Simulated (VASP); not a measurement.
# AlFe: the relaxed cell at several levels of theory

Aim: relax AlFe at several levels of theory and compare the cells. The starting structure is a measured crystal structure from the Crystallography Open Database. The first relaxation on each setting starts from this cell expanded by 3 % in volume.

Main program and level: VASP 6.6.1; Kohn-Sham DFT with plane waves and PAW; PBEsol, LDA, PBE, PBEsol + D3(BJ), r2SCAN, r2SCAN + rVV10, optB86b-vdW and RPBE.

## 1. The starting structure

The structure is cubic, space group Pm-3m (No. 221). The conventional cell has a = 2.910 Å, b = 2.910 Å, c = 2.910 Å, α = 90.00°, β = 90.00°, γ = 90.00°. Nearest to Fe lie 8 Al at 2.52 Å. Nearest to Al lie 8 Fe at 2.52 Å. Farther neighbours are not listed.

## 2. Relaxation with PBEsol

PBEsol restores the gradient expansion of exchange and is tuned for the cells of solids. This run starts from the cell of an earlier relaxation, which isn't shown; the restart sets up the plane waves anew.

INCAR

```
SYSTEM = AlFe
PREC = Accurate
ENCUT = 450
EDIFF = 1E-06
NELM = 100
ISMEAR = 1
SIGMA = 0.15
LREAL = .FALSE.
ALGO = Normal
GGA = PS
NBANDS = 12
ISPIN = 2
MAGMOM = 3 0
LMAXMIX = 4
LORBIT = 11
LWAVE = .FALSE.
LCHARG = .FALSE.
KPAR = 4
IBRION = 2
NSW = 50
ISIF = 3
EDIFFG = -0.006
```

POSCAR

```
AlFe
1.0
    2.8459696799      0.0000000000      0.0000000000
    0.0000000000      2.8459696799      0.0000000000
    0.0000000000      0.0000000000      2.8459696799
Fe Al
1 1
Direct
    0.5000000000      0.5000000000      0.5000000000
    0.0000000000      0.0000000000      0.0000000000
```

KPOINTS

```
Automatic mesh
0
Gamma
16 16 16
0 0 0
```

PAW data sets: Fe and Al (PBE family, release 64).

On the command line:

```console
> mpirun -np 4 vasp_std
```

Output:

```text
[banner, memory and clock lines left out]
running    4 mpi-ranks, on    1 nodes
 distrk:  each k-point on    1 cores,    4 groups
 distr:  one band on    1 cores,    1 groups

 POSCAR found type information on POSCAR FeAl
 POSCAR found :  2 types and       2 ions
|                                                                             |
|               ----> ADVICE to this user running VASP <----                  |
|                                                                             |
|     You enforced a specific xc type in the INCAR file but a different       |
|     [... a line on the potential file left out ...]
|     I HOPE YOU KNOW WHAT YOU ARE DOING!                                     |
|                                                                             |

 LDA part: xc-table for (Slater+PW92), standard interpolation
 POSCAR, INCAR and KPOINTS ok, starting setup
 FFT: planning ... GRIDC
 FFT: planning ... GRID_SOFT
 FFT: planning ... GRID
 WAVECAR not read
 entering main loop
       N       E                     dE             d eps       ncg     rms          rms(c)
DAV:   1     0.289612736642E+02    0.28961E+02   -0.43189E+03  8088   0.840E+02
DAV:   2    -0.140700719385E+02   -0.43031E+02   -0.39490E+02  8056   0.156E+02
DAV:   3    -0.152951934449E+02   -0.12251E+01   -0.12047E+01  9756   0.321E+01
DAV:   4    -0.153135695135E+02   -0.18376E-01   -0.18367E-01  8936   0.349E+00
DAV:   5    -0.153141290681E+02   -0.55955E-03   -0.55954E-03  9772   0.681E-01    0.165E+01
DAV:   6    -0.171638233049E+02   -0.18497E+01   -0.52910E+01  8908   0.997E+01    0.173E+01
DAV:   7    -0.137916660991E+02    0.33722E+01   -0.29358E+01  8984   0.644E+01    0.291E+00
DAV:   8    -0.137470987876E+02    0.44567E-01   -0.22603E-01  9948   0.477E+00    0.161E+00
DAV:   9    -0.137303734849E+02    0.16725E-01   -0.37698E-02 10060   0.236E+00    0.880E-01
DAV:  10    -0.137278236563E+02    0.25498E-02   -0.13633E-03  9316   0.324E-01    0.242E-01
DAV:  11    -0.137277353292E+02    0.88327E-04   -0.24447E-04  9868   0.183E-01    0.122E-01
DAV:  12    -0.137277386494E+02   -0.33202E-05   -0.37917E-05  9616   0.675E-02    0.417E-02
DAV:  13    -0.137277240716E+02    0.14578E-04   -0.69895E-06  9028   0.341E-02    0.127E-02
DAV:  14    -0.137277231202E+02    0.95142E-06   -0.45443E-07  4516   0.632E-03
   1 F= -.13727723E+02 E0= -.13728008E+02  d E =-.137277E+02  mag=     0.6804
 curvature:   0.00 expect dE= 0.000E+00 dE for cont linesearch  0.000E+00
 trial: gam= 0.00000 g(F)=  0.000E+00 g(S)=  0.136E-05 ort = 0.000E+00 (trialstep = 0.100E+01)
 search vector abs. value=  0.136E-05
 reached required accuracy - stopping structural energy minimisation
```

The job ended after 15 s (4 MPI ranks of AMD EPYC 7R43, shared host; peak memory 0.58 GiB).

The logs omit lines about the potential files and the build; timing stands in the text.

Parts of OUTCAR (step 2):

```text
ion  position               nearest neighbor table
   1  0.500  0.500  0.500-   2 2.46   2 2.46   2 2.46   2 2.46   2 2.46   2 2.46   2 2.46   2 2.46

  LATTYP: Found a simple cubic cell.
 ALAT       =     2.8459696799

 Subroutine GETGRP returns: Found 48 space group operations
 (whereof 48 operations were pure point group operations)

The static configuration has the point symmetry O_h .

 Found    165 irreducible k-points:

   k-points           NKPTS =    165   k-points in BZ     NKDIM =    165   number of bands    NBANDS=     12

   dimension x,y,z NGX =    20 NGY =   20 NGZ =   20
   dimension x,y,z NGXF=    40 NGYF=   40 NGZF=   40

   ENCUT  =  450.0 eV  33.07 Ry    5.75 a.u.   4.92  4.92  4.92*2*pi/ulx,y,z

   NELECT =      11.0000    total number of electrons

 k-points in reciprocal lattice and weights: Automatic mesh
   0.00000000  0.00000000  0.00000000       0.000
   0.06250000  0.00000000  0.00000000       0.001
   0.12500000  0.00000000  0.00000000       0.001
   0.18750000  0.00000000  0.00000000       0.001
   0.25000000  0.00000000  0.00000000       0.001
   0.31250000  0.00000000  0.00000000       0.001
   0.37500000  0.00000000  0.00000000       0.001
   0.43750000  0.00000000  0.00000000       0.001
   0.50000000  0.00000000  0.00000000       0.001
[...]
0.50000000  0.50000000  0.43750000       0.001
   0.50000000  0.50000000  0.50000000       0.000

 average (electrostatic) potential at core
       1 -40.2240       2 -70.5966

 E-fermi :   8.2075

 spin component 1
 k-point     1 :       0.0000    0.0000    0.0000
  band No.  band energies     occupation
    ...
      2       5.5552      1.00000
      3       5.5552      1.00000
      4       7.8985      1.00655
      5       7.8985      1.00655
      6       7.8985      1.00655
      7      14.7389      0.00000
      8      14.7389      0.00000
      9      14.7389      0.00000
     10      17.6796      0.00000
     11      17.6796      0.00000
    ...

 k-point     2 :       0.0625    0.0000    0.0000
  band No.  band energies     occupation
    ...
      2       5.5511      1.00000
      3       5.5778      1.00000
      4       7.8522      1.00204
      5       7.8522      1.00204
      6       7.9034      1.00730
      7      14.0446      0.00000
      8      14.8477      0.00000
      9      14.8477      0.00000
     10      17.6594      0.00000
     11      18.3278      0.00000
    ...

 k-point     3 :       0.1250    0.0000    0.0000
  band No.  band energies     occupation
    ...
      2       5.5224      1.00000
      3       5.6429      1.00000
      4       7.7252      1.00003
      5       7.7252      1.00003
      6       7.9172      1.00979
      7      12.7712      0.00000
      8      15.1626      0.00000
      9      15.1626      0.00000
     10      17.5994      0.00000
     11      19.4462      0.00000
    ...

 k-point     4 :       0.1875    0.0000    0.0000
  band No.  band energies     occupation
    ...
      2       5.4170      1.00000
      3       5.7429      1.00000
      4       7.5473      1.00000
      5       7.5473      1.00000
      6       7.9380      1.01455
      7      11.5095      0.00000
      8      15.6556      0.00000
      9      15.6556      0.00000
     10      17.5033      0.00000
     11      20.4572      0.00000
    ...

 k-point     5 :       0.2500    0.0000    0.0000
  band No.  band energies     occupation
    ...
      2       5.1478      1.00000
      3       5.8648      1.00000
      4       7.3530      1.00000
      5       7.3530      1.00000
      6       7.9626      1.02156
      7      10.4640     -0.00000
      8      16.2946      0.00000
      9      16.2946      0.00000
     10      17.3793      0.00000
     11      21.2873      0.00000
    ...

 k-point     6 :       0.3125    0.0000    0.0000
  band No.  band energies     occupation
    ...
      2       4.6305      1.00000
      3       5.9914      1.00000
      4       7.1725      1.00000
      5       7.1725      1.00000
      6       7.9874      1.02906
      7       9.7440     -0.00000
      8      17.0512      0.00000
      9      17.0512      0.00000
     10      17.2426      0.00000
     11      22.0094      0.00000
    ...

  Total       -0.0043358     -0.0043358     -0.0043358      0.0000000     -0.0000000      0.0000000
  in kB       -0.3013614     -0.3013614     -0.3013614      0.0000000     -0.0000000      0.0000000
  external PRESSURE =      -0.3013614 kB  Pullay stress =       0.0000000 kB

  energy-cutoff  :      450.00
  volume of cell :       23.05
      direct lattice vectors                 reciprocal lattice vectors
     2.845969680  0.000000000  0.000000000     0.351374088  0.000000000  0.000000000
     0.000000000  2.845969680  0.000000000     0.000000000  0.351374088  0.000000000
     0.000000000  0.000000000  2.845969680     0.000000000  0.000000000  0.351374088

 POSITION                                       TOTAL-FORCE (eV/Angst)
 -----------------------------------------------------------------------------------
      1.42298      1.42298      1.42298         0.000000      0.000000      0.000000
      0.00000      0.00000      0.00000         0.000000      0.000000      0.000000
 -----------------------------------------------------------------------------------
    total drift:                               -0.000000      0.000000      0.000000

  FREE ENERGIE OF THE ION-ELECTRON SYSTEM (eV)
  ---------------------------------------------------
  free  energy   TOTEN  =       -13.7277231202 eV

  energy  without entropy=      -13.7285786497  energy(sigma->0) =      -13.72800830

 reached required accuracy - stopping structural energy minimisation

 total charge
# of ion       s       p       d       tot
------------------------------------------
    1        0.446   0.526   6.521   7.493
    2        0.403   0.450   0.000   0.853
--------------------------------------------------
tot          0.849   0.976   6.521   8.346

 magnetization (x)
# of ion       s       p       d       tot
------------------------------------------
    1       -0.000   0.007   0.707   0.713
    2       -0.007  -0.015   0.000  -0.022
--------------------------------------------------
tot         -0.007  -0.007   0.707   0.692

[... 6 further parts left out ...]
```

CONTCAR:

```
AlFe
   1.00000000000000
     2.8459696799000000    0.0000000000000000    0.0000000000000000
     0.0000000000000000    2.8459696799000000    0.0000000000000000
     0.0000000000000000    0.0000000000000000    2.8459696799000000
  Fe              Al
     1     1
Direct
     0.5000000000000000    0.5000000000000000    0.5000000000000000
     0.0000000000000000    0.0000000000000000    0.0000000000000000
```

The cell holds one magnetic atom, so no antiferromagnetic order fits into it. The PAW data sets were made with PBE, which is usual practice but a small mismatch for other functionals. The run keeps the 48 symmetry operations of its start, so it cannot find a distortion of lower symmetry.

With PBEsol the relaxed cell holds 11.526 Å³ an atom, -6.46 % against the measured cell, with a = 2.846 Å.

## 3. Relaxation with LDA

LDA, the lowest rung, knows the local density alone. This run starts from the cell of an earlier relaxation, which isn't shown; the restart sets up the plane waves anew.

Changes to INCAR since step 2:

```diff
@@ -9,3 +9,3 @@
 ALGO = Normal
-GGA = PS
+GGA = CA
 NBANDS = 12
```

POSCAR

```
AlFe
1.0
    2.8132671463      0.0000000000      0.0000000000
    0.0000000000      2.8132671463      0.0000000000
    0.0000000000      0.0000000000      2.8132671463
Fe Al
1 1
Direct
    0.5000000000      0.5000000000      0.5000000000
    0.0000000000      0.0000000000      0.0000000000
```

KPOINTS is that of step 2.

Potentials, in the order of the species: Fe and Al (LDA family, release 64).

On the command line:

```console
> mpirun -np 4 vasp_std
```

Output:

```text
[banner, memory and clock lines left out]
running    4 mpi-ranks, on    1 nodes
[...]
LDA part: xc-table for (Slater(with rela. corr.)+CA(PZ))
 , standard interpolation
 POSCAR, INCAR and KPOINTS ok, starting setup
[...]
entering main loop
       N       E                     dE             d eps       ncg     rms          rms(c)
DAV:   1     0.291762736542E+02    0.29176E+02   -0.44293E+03  8096   0.867E+02
DAV:   2    -0.143301771151E+02   -0.43506E+02   -0.39870E+02  8076   0.161E+02
DAV:   3    -0.156274878759E+02   -0.12973E+01   -0.12782E+01  9812   0.336E+01
DAV:   4    -0.156457219194E+02   -0.18234E-01   -0.18226E-01  8792   0.350E+00
[...]
DAV:  13    -0.143214923363E+02    0.14114E-05   -0.89390E-06  9244   0.313E-02    0.190E-02
DAV:  14    -0.143214906785E+02    0.16578E-05   -0.25322E-07  4500   0.654E-03    0.729E-03
DAV:  15    -0.143214904290E+02    0.24949E-06   -0.92606E-08  4368   0.334E-03
   1 F= -.14321490E+02 E0= -.14321924E+02  d E =-.143215E+02  mag=     0.6375
[...]
DAV:   4    -0.143214459227E+02    0.16984E-03   -0.41840E-04  8324   0.158E-01    0.664E-02
DAV:   5    -0.143214222358E+02    0.23687E-04   -0.50671E-05 11036   0.726E-02    0.127E-02
DAV:   6    -0.143214227832E+02   -0.54745E-06   -0.22120E-06  5276   0.149E-02
   2 F= -.14321423E+02 E0= -.14321883E+02  d E =0.676458E-04  mag=     0.6419
 trial-energy change:    0.000068  1 .order    0.000066   -0.001037    0.001168
 step:   0.4702(harm=  0.4702)  dis= 0.00000  next Energy=   -14.321734 (dE=-0.244E-03)
[...]
N       E                     dE             d eps       ncg     rms          rms(c)
DAV:   1    -0.143244389651E+02   -0.30167E-02   -0.41882E-02  8620   0.358E+00    0.481E-01
DAV:   2    -0.143263325731E+02   -0.18936E-02   -0.74560E-02  8960   0.394E+00    0.559E-01
DAV:   3    -0.143217824646E+02    0.45501E-02   -0.26961E-02  8904   0.239E+00    0.620E-02
DAV:   4    -0.143217328463E+02    0.49618E-04   -0.12328E-04  8280   0.871E-02    0.333E-02
DAV:   5    -0.143217263616E+02    0.64847E-05   -0.14983E-05 10880   0.419E-02    0.578E-03
DAV:   6    -0.143217264844E+02   -0.12274E-06   -0.31998E-07  4536   0.459E-03
   3 F= -.14321726E+02 E0= -.14322174E+02  d E =-.236055E-03  mag=     0.6396
[...]
reached required accuracy - stopping structural energy minimisation
```

The job ended after 29 s (4 MPI ranks; peak memory 0.54 GiB).

Parts of OUTCAR (step 3):

```text
  Total        0.0022302      0.0022302      0.0022302     -0.0000000      0.0000000     -0.0000000
  in kB        0.1598320      0.1598320      0.1598320     -0.0000000      0.0000000     -0.0000000
  external PRESSURE =       0.1598320 kB  Pullay stress =       0.0000000 kB

 POSITION                                       TOTAL-FORCE (eV/Angst)
 -----------------------------------------------------------------------------------
      1.40854      1.40854      1.40854         0.000000      0.000000      0.000000
      0.00000      0.00000      0.00000        -0.000000     -0.000000      0.000000
 -----------------------------------------------------------------------------------
    total drift:                               -0.000000      0.000000      0.000000

  FREE ENERGIE OF THE ION-ELECTRON SYSTEM (eV)
  ---------------------------------------------------
  free  energy   TOTEN  =       -14.3217264844 eV

  energy  without entropy=      -14.3230679477  energy(sigma->0) =      -14.32217364

 magnetization (x)
# of ion       s       p       d       tot
------------------------------------------
    1       -0.001   0.008   0.647   0.654
    2       -0.005  -0.011   0.000  -0.016
--------------------------------------------------
tot         -0.006  -0.003   0.647   0.638

[... 2 parts as in an earlier step ...]

[... 2 further parts left out ...]
[key lines of the parts left out:]
E-fermi :   8.4019
```

With LDA the relaxed cell holds 11.178 Å³ an atom, -9.28 % against the measured cell, with a = 2.817 Å. That is -3.01 % from PBEsol.

## 4. Relaxation with PBE

PBE, the usual starting point, adds the gradient of the density. This run starts from the cell of an earlier relaxation, which isn't shown; the restart sets up the plane waves anew.

Changes to INCAR since step 3:

```diff
@@ -9,3 +9,3 @@
 ALGO = Normal
-GGA = CA
+GGA = PE
 NBANDS = 12
```

POSCAR

```
AlFe
1.0
    2.8741430590      0.0000000000      0.0000000000
    0.0000000000      2.8741430590      0.0000000000
    0.0000000000      0.0000000000      2.8741430590
Fe Al
1 1
Direct
    0.5000000000      0.5000000000      0.5000000000
    0.0000000000      0.0000000000      0.0000000000
```

KPOINTS is that of step 3.

PAW data sets: Fe and Al (PBE family, release 64).

On the command line:

```console
> mpirun -np 4 vasp_std
```

Output:

```text
[banner, memory and clock lines left out]
running    4 mpi-ranks, on    1 nodes
[...]
LDA part: xc-table for (Slater+PW92), standard interpolation
 POSCAR, INCAR and KPOINTS ok, starting setup
[...]
entering main loop
       N       E                     dE             d eps       ncg     rms          rms(c)
DAV:   1     0.298093467505E+02    0.29809E+02   -0.43437E+03  8092   0.834E+02
DAV:   2    -0.127995158346E+02   -0.42609E+02   -0.38967E+02  8060   0.155E+02
DAV:   3    -0.140544229349E+02   -0.12549E+01   -0.12349E+01  9780   0.325E+01
DAV:   4    -0.140732616237E+02   -0.18839E-01   -0.18830E-01  8820   0.351E+00
[...]
DAV:  12    -0.126411768181E+02    0.26293E-05   -0.59712E-05  9696   0.772E-02    0.524E-02
DAV:  13    -0.126411717328E+02    0.50853E-05   -0.33571E-06  8100   0.222E-02    0.169E-02
DAV:  14    -0.126411718141E+02   -0.81233E-07   -0.29889E-06  5112   0.178E-02
   1 F= -.12641172E+02 E0= -.12641353E+02  d E =-.126412E+02  mag=     0.6929
[...]
reached required accuracy - stopping structural energy minimisation
```

Wall time 15 s (4 MPI ranks); peak memory 0.55 GiB.

OUTCAR, selected parts (step 4):

```text
  Total       -0.0078061     -0.0078061     -0.0078061     -0.0000000     -0.0000000      0.0000000
  in kB       -0.5267662     -0.5267662     -0.5267662     -0.0000000     -0.0000000      0.0000000
  external PRESSURE =      -0.5267662 kB  Pullay stress =       0.0000000 kB

 POSITION                                       TOTAL-FORCE (eV/Angst)
 -----------------------------------------------------------------------------------
      1.43707      1.43707      1.43707         0.000000      0.000000      0.000000
      0.00000      0.00000      0.00000         0.000000      0.000000      0.000000
 -----------------------------------------------------------------------------------
    total drift:                               -0.000000      0.000000      0.000000

  FREE ENERGIE OF THE ION-ELECTRON SYSTEM (eV)
  ---------------------------------------------------
  free  energy   TOTEN  =       -12.6411718141 eV

  energy  without entropy=      -12.6417160822  energy(sigma->0) =      -12.64135324

 magnetization (x)
# of ion       s       p       d       tot
------------------------------------------
    1        0.000   0.007   0.728   0.735
    2       -0.008  -0.016   0.000  -0.024
--------------------------------------------------
tot         -0.008  -0.009   0.728   0.711

[... 2 parts as in an earlier step ...]

[... 2 further parts left out ...]
[key lines of the parts left out:]
E-fermi :   8.0333
```

With PBE the relaxed cell holds 11.871 Å³ an atom, -3.65 % against the measured cell, with a = 2.874 Å. That is +3.00 % from PBEsol.

[end of part 1 of 3]

[Lines on the potential files, build, host, timing and source positions are cut from VASP's logs without a mark.]

[Logs are printed without paths, hosts, clocks, repeated set-up lines and the standing remarks that a program may print on its own settings, such as how far it seeks lower states.]

[Hosts, paths, dates, database ids (printed as entryN), source tags and the programs' standing remarks are cut or masked in the printed files.]
